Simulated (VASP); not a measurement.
Calculation: PBE GGA, VASP's PBE PAW potentials (set 64) (plane waves; VASP).

The input files of a VASP run:

File POSCAR:
```
PbI2
1.0
  4.6726257551   0.0000000000   0.0000000000
 -2.3363128776   4.0466127765   0.0000000000
  0.0000000000   0.0000000000   7.5298309261
Pb I
1 2
Cart
  0.0000000000   0.0000000000   0.0000000000
 -0.0000023363   2.6977431999   1.8565243786
  2.3363152138   1.3488695766   5.6733065475
```

### KPOINTS
```
K-points
0
Gamma
5 5 3
```

### INCAR
```
ALGO  =  Normal
EDIFF  =  1E-6
EDIFFG  =  -0.02
ENCUT  =  480
GGA  =  PE
IBRION  =  2
ISIF  =  3
ISMEAR  =  0
LASPH  =  T
LCHARG  =  F
LMAXMIX  =  4
LREAL  =  F
LWAVE  =  F
NELM  =  100
NSW  =  60
PREC  =  Accurate
SIGMA  =  0.05
SYSTEM  =  PbI2
```

POTCAR, in this order: Pb_d I (PBE.64 set). Program: vasp_std.

Without a dispersion term in the relaxation, distances and binding between the weakly bound layers, chains or molecules are unreliable, and so is what depends on them.

Question: Estimate the energy per atom (σ→0), volume per atom.

Answer: 
| Property | Result |
|---|---|
| energy per atom (σ→0) | -277.2 kJ/mol of atoms |
| volume per atom | 47.63 Å³/atom |

**OSZICAR**
```
...
       N       E                     dE             d eps       ncg     rms          rms(c)
DAV:   1    -0.862116732901E+01   -0.31834E-02   -0.92603E-02   550   0.417E+00    0.292E-01
DAV:   2    -0.861867630221E+01    0.24910E-02   -0.50487E-03   556   0.985E-01    0.111E-01
DAV:   3    -0.861816655452E+01    0.50975E-03   -0.19573E-03   558   0.561E-01    0.452E-02
DAV:   4    -0.861816190378E+01    0.46507E-05   -0.37093E-05   466   0.501E-02    0.351E-02
DAV:   5    -0.861815353000E+01    0.83738E-05   -0.22804E-05   596   0.381E-02    0.759E-03
DAV:   6    -0.861815336707E+01    0.16293E-06   -0.95375E-07   252   0.101E-02
   2 F= -.86181534E+01 E0= -.86181534E+01  d E =-.169283E-03
```

The compound is PbI2 in the 1T layered structure. This run relaxes it. Symmetry was kept, so distortions that lower it aren't found. The start is the result of an earlier pass.
